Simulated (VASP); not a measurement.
# A VASP study of La2SbAs (PBEsol): structure first, properties next, part 2 of 4

Wanted: the relaxed cell of La2SbAs and its properties. The cell is invented: it takes the structure of COD entry 1527913, LaAs (space group 225 there), with some of its atoms replaced by other elements, volume scaled by an estimate. It may not be a known or stable phase.

VASP 6.6.1, plane waves and PAW; the level of theory is named at each step.

Still holding for the runs below: The k-mesh is coarse for a metal.

So far. Step 2 (Rough relaxation of the start cell): It ends with a largest force of 0.020 eV/Å and a pressure of 0.00 GPa. The relaxed cell has a = 4.454, c = 21.673 Å (conventional setting).

**3. Relaxing cell and atoms (PBEsol)**

Level of this step: PBEsol; plane waves and PAW (La, Sb, As); invented cell (VASP).

Properties are meant for the cell that this level of theory prefers, so cell and atoms are relaxed first (ISIF = 3) until forces and stress are small; EDIFFG sets the threshold.

The input, INCAR:

```
SYSTEM = La2SbAs
PREC = Accurate
ENCUT = 400
EDIFF = 1E-06
NELM = 100
ISMEAR = 0
SIGMA = 0.05
LREAL = .FALSE.
ALGO = Normal
GGA = PS
NBANDS = 22
LORBIT = 11
LWAVE = .FALSE.
LCHARG = .FALSE.
KPAR = 2
IBRION = 2
NSW = 60
ISIF = 3
EDIFFG = -0.01
```

The input, POSCAR:

```
La2SbAs
1.0
    2.2268888706      1.2856949779      7.2243210661
   -2.2268888706      1.2856949779      7.2243210661
    0.0000000000     -2.5713899557      7.2243210661
La Sb As
2 1 1
Direct
    0.7551428732      0.7551428732      0.7551428732
    0.2448571268      0.2448571268      0.2448571268
    0.0000000000      0.0000000000      0.0000000000
    0.5000000000      0.5000000000      0.5000000000
```

The input, KPOINTS:

```
Automatic mesh
0
Gamma
5 5 5
0 0 0
```

Potentials, in the order of the species: La, Sb and As (PBE family, release 64).

Run with:

```bash
$ mpirun -np 2 vasp_std
```

Output:

```text
[banner, memory and clock lines left out]
running    2 mpi-ranks, on    1 nodes
 distrk:  each k-point on    1 cores,    2 groups
 distr:  one band on    1 cores,    1 groups

 POSCAR found type information on POSCAR LaSbAs
 POSCAR found :  3 types and       4 ions
 [... a notice as in an earlier step ...]

 LDA part: xc-table for (Slater+PW92), standard interpolation
 POSCAR, INCAR and KPOINTS ok, starting setup
 FFT: planning ... GRIDC
 FFT: planning ... GRID_SOFT
 FFT: planning ... GRID
 WAVECAR not read
 entering main loop
       N       E                     dE             d eps       ncg     rms          rms(c)
DAV:   1     0.311983983432E+03    0.31198E+03   -0.95300E+03   836   0.142E+03
DAV:   2     0.218394007144E+02   -0.29014E+03   -0.28309E+03  1316   0.318E+02
DAV:   3    -0.227147690662E+02   -0.44554E+02   -0.43982E+02  1312   0.158E+02
DAV:   4    -0.257615750783E+02   -0.30468E+01   -0.29902E+01  1620   0.355E+01
DAV:   5    -0.260895860882E+02   -0.32801E+00   -0.32734E+00  1352   0.108E+01    0.502E+00
DAV:   6    -0.258949790093E+02    0.19461E+00   -0.16453E+00  1528   0.695E+00    0.293E+00
DAV:   7    -0.258703100398E+02    0.24669E-01   -0.25049E-01  1472   0.371E+00    0.113E+00
DAV:   8    -0.258704084892E+02   -0.98449E-04   -0.34494E-02  1512   0.170E+00    0.170E-01
DAV:   9    -0.258706154744E+02   -0.20699E-03   -0.24231E-03  1344   0.465E-01    0.952E-02
DAV:  10    -0.258708935325E+02   -0.27806E-03   -0.13540E-03  1624   0.290E-01    0.426E-02
DAV:  11    -0.258709575864E+02   -0.64054E-04   -0.48071E-04  1656   0.138E-01    0.251E-02
DAV:  12    -0.258709713030E+02   -0.13717E-04   -0.96250E-05  1632   0.510E-02    0.150E-02
DAV:  13    -0.258709789446E+02   -0.76416E-05   -0.39657E-05  1576   0.330E-02    0.837E-03
DAV:  14    -0.258709793382E+02   -0.39355E-06   -0.28405E-05  1656   0.341E-02    0.348E-03
DAV:  15    -0.258709797661E+02   -0.42788E-06   -0.22245E-06  1120   0.117E-02
   1 F= -.25870980E+02 E0= -.25870561E+02  d E =-.258710E+02
 curvature:   0.00 expect dE= 0.000E+00 dE for cont linesearch  0.000E+00
 trial: gam= 0.00000 g(F)=  0.243E-06 g(S)=  0.184E-02 ort = 0.000E+00 (trialstep = 0.100E+01)
 search vector abs. value=  0.184E-02
 bond charge predicted
       N       E                     dE             d eps       ncg     rms          rms(c)
DAV:   1    -0.258757647086E+02   -0.47854E-02   -0.22520E-01  1520   0.749E+00    0.316E-01
DAV:   2    -0.258729857357E+02    0.27790E-02   -0.10137E-02  1468   0.993E-01    0.160E-01
DAV:   3    -0.258720264792E+02    0.95926E-03   -0.54576E-03  1520   0.792E-01    0.447E-02
DAV:   4    -0.258720107275E+02    0.15752E-04   -0.34203E-04  1442   0.146E-01    0.275E-02
DAV:   5    -0.258720162100E+02   -0.54825E-05   -0.14271E-04  1496   0.949E-02    0.147E-02
DAV:   6    -0.258720175878E+02   -0.13778E-05   -0.94980E-06  1272   0.264E-02    0.938E-03
DAV:   7    -0.258720192936E+02   -0.17058E-05   -0.11249E-05  1528   0.237E-02    0.372E-03
DAV:   8    -0.258720200023E+02   -0.70872E-06   -0.10423E-06   832   0.102E-02
   2 F= -.25872020E+02 E0= -.25871616E+02  d E =-.104024E-02
[...]
3 F= -.25872038E+02 E0= -.25871635E+02  d E =-.105775E-02
 curvature:  -0.57 expect dE=-0.615E-03 dE for cont linesearch -0.179E-07
 trial: gam= 0.58171 g(F)=  0.492E-07 g(S)=  0.108E-02 ort = 0.761E-05 (trialstep = 0.103E+01)
 search vector abs. value=  0.171E-02
 bond charge predicted
       N       E                     dE             d eps       ncg     rms          rms(c)
DAV:   1    -0.258747141686E+02   -0.26767E-02   -0.19607E-01  1502   0.760E+00    0.252E-01
DAV:   2    -0.258732625564E+02    0.14516E-02   -0.68499E-03  1468   0.872E-01    0.136E-01
DAV:   3    -0.258726389000E+02    0.62366E-03   -0.31292E-03  1530   0.651E-01    0.383E-02
DAV:   4    -0.258726260871E+02    0.12813E-04   -0.20928E-04  1508   0.122E-01    0.224E-02
DAV:   5    -0.258726248079E+02    0.12792E-05   -0.34562E-05  1468   0.467E-02    0.128E-02
DAV:   6    -0.258726227998E+02    0.20081E-05   -0.52154E-06  1124   0.272E-02    0.588E-03
DAV:   7    -0.258726222714E+02    0.52839E-06   -0.12021E-06   792   0.161E-02
   4 F= -.25872622E+02 E0= -.25872224E+02  d E =-.584756E-03
 trial-energy change:   -0.000585  1 .order   -0.000579   -0.001114   -0.000043
 step:   1.0671(harm=  1.0686)  dis= 0.00008  next Energy=   -25.872623 (dE=-0.586E-03)
 reached required accuracy - stopping structural energy minimisation
```

Elapsed: 5.6 min, on 2 MPI ranks of AMD EPYC 7R43, shared host; peak memory 0.74 GiB.

Parts of OUTCAR (step 3):

```text
  LATTYP: Found a trigonal (rhomboedric) cell.
 ALAT       =     7.6683023209
 COS(alpha) =     0.8313335614

The static configuration has the point symmetry D_3d.

 Found     19 irreducible k-points:

   k-points           NKPTS =     19   k-points in BZ     NKDIM =     19   number of bands    NBANDS=     22

   dimension x,y,z NGX =    50 NGY =   50 NGZ =   50
   dimension x,y,z NGXF=   100 NGYF=  100 NGZF=  100

   ENCUT  =  400.0 eV  29.40 Ry    5.42 a.u.  12.51 12.51 12.51*2*pi/ulx,y,z

   NELECT =      32.0000    total number of electrons

 E-fermi :   6.3842

 k-point     1 :       0.0000    0.0000    0.0000
  band No.  band energies     occupation
    ...
      9      -3.2484      2.00000
     10      -1.4411      2.00000
     11       3.1626      2.00000
     12       4.6591      2.00000
     13       4.6591      2.00000
     14       6.6189      0.00000
     15       6.7327      0.00000
     16       6.7327      0.00000
     17       7.8508      0.00000
     18       7.8508      0.00000
    ...

 k-point     2 :       0.2000   -0.0000    0.0000
  band No.  band energies     occupation
    ...
     12       4.7805      2.00000
     13       4.8408      2.00000
     14       5.1810      2.00000
     15       5.9490      2.00000
     16       6.1708      2.00000
     17       7.5288      0.00000
     18       8.4242      0.00000
     19       8.4747      0.00000
     20       8.4823      0.00000
     21       8.7468      0.00000
    ...

  Total        0.0053295      0.0053295      0.0117515      0.0000000      0.0000000      0.0000000
  in kB        0.0689740      0.0689740      0.1520870      0.0000000      0.0000000      0.0000000
  external PRESSURE =       0.0966783 kB  Pullay stress =       0.0000000 kB

  energy-cutoff  :      400.00
  volume of cell :      123.80
      direct lattice vectors                 reciprocal lattice vectors
     2.217004387  1.279988168  7.270872396     0.225529549  0.130209537  0.045845026
    -2.217004387  1.279988168  7.270872396    -0.225529549  0.130209537  0.045845026
     0.000000000 -2.559976335  7.270872396     0.000000000 -0.260419074  0.045845026

 POSITION                                       TOTAL-FORCE (eV/Angst)
 -----------------------------------------------------------------------------------
      0.00000      0.00000     16.47147        -0.000000     -0.000000     -0.001227
      0.00000      0.00000      5.34114         0.000000      0.000000      0.001227
      0.00000      0.00000     21.81262         0.000000      0.000000     -0.000000
      0.00000      0.00000     10.90631        -0.000000      0.000000      0.000000
 -----------------------------------------------------------------------------------
    total drift:                                0.000000      0.000000      0.000000

  FREE ENERGIE OF THE ION-ELECTRON SYSTEM (eV)
  ---------------------------------------------------
  free  energy   TOTEN  =       -25.8726222714 eV

  energy  without entropy=      -25.8718255725  energy(sigma->0) =      -25.87222392

 total charge
# of ion       s       p       d       f       tot
--------------------------------------------------
    1        2.031   5.640   0.702   0.123   8.496
    2        2.031   5.640   0.702   0.123   8.496
    3        1.132   1.425   0.011   0.000   2.569
    4        1.220   1.602   0.011   0.000   2.832
--------------------------------------------------
tot          6.414  14.307   1.426   0.246  22.393

[... 2 parts as in an earlier step ...]

[... 7 further parts left out ...]
```

The steps of the relaxation:

| step | energy less that of the first step (eV) | largest force (eV/Å) | pressure (GPa) | volume (Å³) |
| --- | --- | --- | --- | --- |
| 1 | 0.0000 | 0.0016 | -0.16 | 124.10 |
| 2 | -0.0010 | 0.0009 | 0.14 | 123.55 |
| 3 | -0.0011 | 0.0007 | 0.19 | 123.47 |
| 4 | -0.0016 | 0.0012 | 0.01 | 123.80 |

| conventional cell, symmetrised | before | after | change |
| --- | --- | --- | --- |
| a (Å) | 4.454 | 4.434 | -0.4 % |
| b (Å) | 4.454 | 4.434 | -0.4 % |
| c (Å) | 21.673 | 21.813 | +0.6 % |
| volume (Å³/atom) | 31.03 | 30.95 | -0.2 % |

Final coordinates:

```cif
data_structure
_symmetry_space_group_name_H-M 'P 1'
_symmetry_Int_Tables_number 1
_cell_length_a 7.7084
_cell_length_b 7.7084
_cell_length_c 7.7084
_cell_angle_alpha 33.430
_cell_angle_beta 33.430
_cell_angle_gamma 33.430
_cell_volume 123.80
loop_
_atom_site_label
_atom_site_type_symbol
_atom_site_fract_x
_atom_site_fract_y
_atom_site_fract_z
_atom_site_occupancy
La1 La 0.75514 0.75514 0.75514 1
La2 La 0.24486 0.24486 0.24486 1
Sb3 Sb 0.00000 0.00000 0.00000 1
As4 As 0.50000 0.50000 0.50000 1
```

Numbers from this step:

| Item | Value |
| --- | --- |
| irreducible k-points | 19 |
| free energy (TOTEN) | -25.87 eV |
| energy at zero smearing | -25.87 eV |
| Fermi energy | 6.384 eV |
| pressure | 0.009668 GPa |
| SCF cycles over all ionic steps | 34 |

It ends with a largest force of 0.001 eV/Å and a pressure of 0.01 GPa.

**4. Density, ELF and potential (PBEsol)**

The relaxed cell gets a fresh self-consistent run, on a basis set for its own volume, to fix the density and to check the remaining stress.

INCAR, as its differences from that of step 3:

```diff
@@ -13,7 +13,5 @@
 LWAVE = .FALSE.
-LCHARG = .FALSE.
-KPAR = 2
-IBRION = 2
-NSW = 60
-ISIF = 3
-EDIFFG = -0.01
+LCHARG = .TRUE.
+ISIF = 2
+LELF = .TRUE.
+LVHAR = .TRUE.
```

The input, POSCAR:

```
La2SbAs
1.0
    2.2170043872      1.2799881676      7.2708723958
   -2.2170043872      1.2799881676      7.2708723958
    0.0000000000     -2.5599763350      7.2708723958
La Sb As
2 1 1
Direct
    0.7551351282      0.7551351282      0.7551351282
    0.2448648718      0.2448648718      0.2448648718
    0.0000000000      0.0000000000      0.0000000000
    0.5000000000      0.5000000000      0.5000000000
```

KPOINTS is that of step 3.

Run with:

```bash
$ mpirun -np 2 vasp_std
```

Output:

```text
[banner, memory and clock lines left out]
running    2 mpi-ranks, on    1 nodes
 distrk:  each k-point on    2 cores,    1 groups
 distr:  one band on    1 cores,    2 groups

 POSCAR found type information on POSCAR LaSbAs
 POSCAR found :  3 types and       4 ions
 [... a notice as in an earlier step ...]

 LDA part: xc-table for (Slater+PW92), standard interpolation
 POSCAR, INCAR and KPOINTS ok, starting setup
 FFT: planning ... GRIDC
 FFT: planning ... GRID_SOFT
 FFT: planning ... GRID
 WAVECAR not read
 entering main loop
       N       E                     dE             d eps       ncg     rms          rms(c)
DAV:   1     0.316471121121E+03    0.31647E+03   -0.97155E+03   836   0.145E+03
DAV:   2     0.212059152606E+02   -0.29527E+03   -0.28873E+03  1316   0.313E+02
DAV:   3    -0.226804404317E+02   -0.43886E+02   -0.43204E+02  1300   0.162E+02
DAV:   4    -0.257623490902E+02   -0.30819E+01   -0.30388E+01  1640   0.354E+01
DAV:   5    -0.260784698687E+02   -0.31612E+00   -0.31563E+00  1312   0.103E+01    0.505E+00
DAV:   6    -0.258958624554E+02    0.18261E+00   -0.17307E+00  1520   0.705E+00    0.294E+00
DAV:   7    -0.258719236561E+02    0.23939E-01   -0.26182E-01  1448   0.382E+00    0.114E+00
DAV:   8    -0.258720368276E+02   -0.11317E-03   -0.35994E-02  1536   0.178E+00    0.171E-01
DAV:   9    -0.258722287355E+02   -0.19191E-03   -0.21418E-03  1336   0.424E-01    0.925E-02
DAV:  10    -0.258724872990E+02   -0.25856E-03   -0.12998E-03  1656   0.287E-01    0.431E-02
DAV:  11    -0.258725463239E+02   -0.59025E-04   -0.34126E-04  1648   0.107E-01    0.217E-02
DAV:  12    -0.258725616197E+02   -0.15296E-04   -0.74678E-05  1624   0.422E-02    0.137E-02
DAV:  13    -0.258725655327E+02   -0.39130E-05   -0.11947E-05  1616   0.176E-02    0.115E-02
DAV:  14    -0.258725700006E+02   -0.44679E-05   -0.37694E-05  1376   0.405E-02    0.482E-03
DAV:  15    -0.258725698142E+02    0.18639E-06   -0.12205E-05  1640   0.230E-02    0.284E-03
DAV:  16    -0.258725700307E+02   -0.21651E-06   -0.90491E-07   856   0.803E-03
   1 F= -.25872570E+02 E0= -.25872172E+02  d E =-.796674E-03
```

Elapsed: 2.7 min, on 2 MPI ranks; peak memory 0.45 GiB.

Parts of OUTCAR (step 4):

```text
  LATTYP: Found a trigonal (rhomboedric) cell.
 ALAT       =     7.7083761946
 COS(alpha) =     0.8345612120

The static configuration has the point symmetry D_3d.

 Found     19 irreducible k-points:

   ENCUT  =  400.0 eV  29.40 Ry    5.42 a.u.  12.57 12.57 12.57*2*pi/ulx,y,z

   NELECT =      32.0000    total number of electrons

 E-fermi :   6.3842

 k-point     1 :       0.0000    0.0000    0.0000
  band No.  band energies     occupation
    ...
      9      -3.2484      2.00000
     10      -1.4412      2.00000
     11       3.1626      2.00000
     12       4.6591      2.00000
     13       4.6591      2.00000
     14       6.6190      0.00000
     15       6.7327      0.00000
     16       6.7327      0.00000
     17       7.8509      0.00000
     18       7.8509      0.00000
    ...

 k-point     2 :       0.2000    0.0000    0.0000
  band No.  band energies     occupation
    ...
     12       4.7806      2.00000
     13       4.8408      2.00000
     14       5.1810      2.00000
     15       5.9490      2.00000
     16       6.1708      2.00000
     17       7.5289      0.00000
     18       8.4244      0.00000
     19       8.4749      0.00000
     20       8.4825      0.00000
     21       8.7471      0.00000
    ...

  Total        0.0051746      0.0051746      0.0180286      0.0000000      0.0000000      0.0000000
  in kB        0.0669700      0.0669700      0.2333261      0.0000000      0.0000000      0.0000000
  external PRESSURE =       0.1224220 kB  Pullay stress =       0.0000000 kB

 POSITION                                       TOTAL-FORCE (eV/Angst)
 -----------------------------------------------------------------------------------
      0.00000      0.00000     16.47147         0.000000     -0.000000     -0.001264
      0.00000      0.00000      5.34114         0.000000      0.000000      0.001264
      0.00000      0.00000      0.00000         0.000000      0.000000     -0.000000
      0.00000      0.00000     10.90631        -0.000000      0.000000     -0.000000
 -----------------------------------------------------------------------------------
    total drift:                                0.000000     -0.000000      0.000000

  FREE ENERGIE OF THE ION-ELECTRON SYSTEM (eV)
  ---------------------------------------------------
  free  energy   TOTEN  =       -25.8725700307 eV

  energy  without entropy=      -25.8717733570  energy(sigma->0) =      -25.87217169

 total charge
# of ion       s       p       d       f       tot
--------------------------------------------------
    1        2.031   5.640   0.702   0.123   8.496
    2        2.031   5.640   0.702   0.123   8.496
    3        1.133   1.425   0.011   0.000   2.569
    4        1.220   1.602   0.011   0.000   2.832
--------------------------------------------------
tot          6.414  14.307   1.426   0.246  22.393

[... 5 parts as in an earlier step ...]

[... 6 further parts left out ...]
```

Numbers from this step:

- SCF cycles: 16
- pressure: 0.01224 GPa

Valence electrons inside each PAW sphere by angular momentum. Sphere charges, by row:

| atom | s (e) | p (e) | d (e) | f (e) | tot (e) |
| --- | --- | --- | --- | --- | --- |
| La1 | 2.031 | 5.64 | 0.702 | 0.123 | 8.496 |
| La2 | 2.031 | 5.64 | 0.702 | 0.123 | 8.496 |
| Sb3 | 1.133 | 1.425 | 0.011 | 0 | 2.569 |
| As4 | 1.22 | 1.602 | 0.011 | 0 | 2.832 |

Electrostatic potential energy in the ac plane of the conventional cell at fractional y = 0.000, with atoms of La and Sb and As within 0.2 Å of it. With pseudopotentials it is smooth inside the atoms' cores, unlike the true potential.

Ten even steps from '_' (-78 eV) to '@' (4 eV), each cell a mean:
```
..::**%%@@@@@@@@@@@@@@##==::
@@@@@@@@@@@@@@@@@@@@@@@@@@@@
@@@@@@@@@@@@@@@@@@@@@@@@@@@@
@@@@@@@@@@@@@@@@@@@@@@@@@@@@
##%%%%@@@@@@@@@@@@@@@@@@%%##
____--##@@@@@@@@@@@@%%**..__
::--**%%@@@@@@@@@@@@%%##==::
@@@@@@@@@@@@@@@@@@@@@@@@@@@@
@@@@@@@@@@@@@@@@@@@@@@@@@@@@
@@@@@@@@@@@@@@@@@@@@@@@@@@@@
@@@@@@@@@@@@@@%%@@@@@@@@@@@@
**++**@@@@@@@@@@@@@@@@%%++++
**++##@@@@@@@@@@@@@@@@%%**++
@@@@@@@@@@@@%%%%@@@@@@@@@@@@
@@@@@@@@@@@@@@@@@@@@@@@@@@@@
@@@@@@@@@@@@@@@@@@@@@@@@@@@@
%%@@@@@@@@@@@@@@@@@@@@@@@@%%
..::++%%@@@@@@@@@@@@%%**--..
__..==##@@@@@@@@@@@@%%**::..
%%%%@@@@@@@@@@@@@@@@@@@@@@%%
@@@@@@@@@@@@@@@@@@@@@@@@@@@@
@@@@@@@@@@@@%%%%@@@@@@@@@@@@
%%@@@@@@@@@@@@@@@@@@@@@@@@%%
__..==%%@@@@@@@@@@@@@@##::__
```
Columns run along a (4.4 Å; values clipped at the 3rd and 97th percentile), rows up along c (21.8 Å), edges of the conventional cell, whose origin can differ from the input's. Atoms in or near the plane, at fractional coordinates: La at (0.00, 0.76), La at (0.00, 0.24), Sb at (0.00, 0.00), As at (0.00, 0.50).

ELF in the ac plane of the conventional cell at fractional y = 0.000, with atoms of La and Sb and As within 0.2 Å of it. It is the smooth field of the valence electrons, not physical close to the nuclei.

Ten even steps from '0' (0.08) to '9' (0.84), each cell a mean:
```
78997310258998
87631011002478
11000122100001
00134566654200
54313678742235
69971012104997
89841244312688
11135899874111
00245667665310
11000122100001
87631011002478
78996300158997
89985200147998
76420012101357
00001122210000
00246778775310
22124788863112
79951123203898
79961123203898
32114688752123
00123455543100
22000122100012
98742000013688
68998410269987
```
Columns run along a (4.4 Å), rows up along c (21.8 Å), edges of the conventional cell, whose origin can differ from the input's. Atoms in or near the plane, at fractional coordinates: La at (0.00, 0.76), La at (0.00, 0.24), Sb at (0.00, 0.00), As at (0.00, 0.50).

Valence density in the ac plane of the conventional cell at fractional y = 0.000, with atoms of La and Sb and As within 0.2 Å of it. It is the smooth field of the valence electrons, not physical close to the nuclei.

Values in e/Å³, 24 rows by 14 columns, each cell a mean:
```
0.1 0.3 0.4 0.3 0.2 0.1 0.1 0.1 0.1 0.1 0.2 0.4 0.3 0.2
0.2 0.2 0.2 0.1 0.1 0.1 0.2 0.2 0.1 0.1 0.1 0.1 0.2 0.2
0.0 0.1 0.1 0.1 0.1 0.2 0.2 0.2 0.2 0.1 0.1 0.1 0.1 0.0
0.0 0.0 0.1 0.1 0.1 0.2 0.2 0.2 0.2 0.2 0.1 0.1 0.1 0.0
0.6 0.5 0.3 0.2 0.1 0.2 0.2 0.2 0.2 0.1 0.1 0.2 0.4 0.5
0.9 1.5 1.4 0.6 0.2 0.1 0.1 0.1 0.1 0.1 0.3 1.0 1.6 1.1
1.2 1.3 0.9 0.4 0.2 0.1 0.1 0.1 0.1 0.1 0.2 0.6 1.1 1.3
0.1 0.1 0.1 0.1 0.1 0.2 0.2 0.2 0.2 0.2 0.1 0.1 0.1 0.1
0.0 0.0 0.1 0.1 0.1 0.2 0.2 0.2 0.2 0.2 0.1 0.1 0.1 0.0
0.0 0.0 0.1 0.1 0.1 0.2 0.2 0.2 0.2 0.1 0.1 0.1 0.1 0.0
0.3 0.2 0.2 0.1 0.1 0.1 0.2 0.2 0.2 0.1 0.1 0.2 0.2 0.3
0.2 0.4 0.5 0.4 0.2 0.1 0.1 0.1 0.1 0.1 0.3 0.5 0.5 0.3
0.3 0.5 0.5 0.3 0.2 0.1 0.1 0.1 0.1 0.1 0.2 0.4 0.5 0.4
0.2 0.2 0.1 0.1 0.1 0.1 0.2 0.2 0.2 0.1 0.1 0.1 0.2 0.2
0.0 0.0 0.1 0.1 0.1 0.2 0.2 0.2 0.2 0.1 0.1 0.1 0.0 0.0
0.0 0.0 0.1 0.1 0.1 0.2 0.2 0.2 0.2 0.2 0.1 0.1 0.1 0.0
0.3 0.2 0.2 0.1 0.1 0.2 0.2 0.2 0.2 0.2 0.1 0.1 0.2 0.2
1.1 1.4 1.1 0.5 0.2 0.1 0.1 0.1 0.1 0.1 0.3 0.8 1.4 1.3
1.1 1.4 1.2 0.5 0.2 0.1 0.1 0.1 0.1 0.1 0.3 0.8 1.4 1.3
0.3 0.3 0.2 0.1 0.1 0.2 0.2 0.2 0.2 0.2 0.1 0.1 0.2 0.3
0.0 0.0 0.1 0.1 0.1 0.2 0.2 0.2 0.2 0.1 0.1 0.1 0.1 0.0
0.1 0.1 0.1 0.1 0.1 0.2 0.2 0.2 0.2 0.1 0.1 0.1 0.1 0.1
0.3 0.2 0.2 0.2 0.1 0.1 0.1 0.1 0.1 0.1 0.1 0.2 0.2 0.3
0.0 0.2 0.4 0.3 0.2 0.1 0.1 0.1 0.1 0.2 0.3 0.4 0.3 0.1
```
Columns run along a (4.4 Å), rows up along c (21.8 Å), edges of the conventional cell, whose origin can differ from the input's. Atoms in or near the plane, at fractional coordinates: La at (0.00, 0.76), La at (0.00, 0.24), Sb at (0.00, 0.00), As at (0.00, 0.50).

In this run the pressure is 0.01 GPa, small enough to go on.

[end of part 2 of 4]

[Lines on the potential files, build, host, timing and source positions are cut from VASP's logs without a mark.]

[Logs are printed without paths, hosts, clocks, repeated set-up lines and the standing remarks that a program may print on its own settings, such as how far it seeks lower states.]

[Hosts, paths, dates, database ids (printed as entryN), source tags and the programs' standing remarks are cut or masked in the printed files.]

[A measured line is paired with the nearest computed mode of its activity, which favours agreement.]

[In band tables of VASP the shares of atoms and orbitals are scaled to a sum of 1 inside the atoms' spheres.]
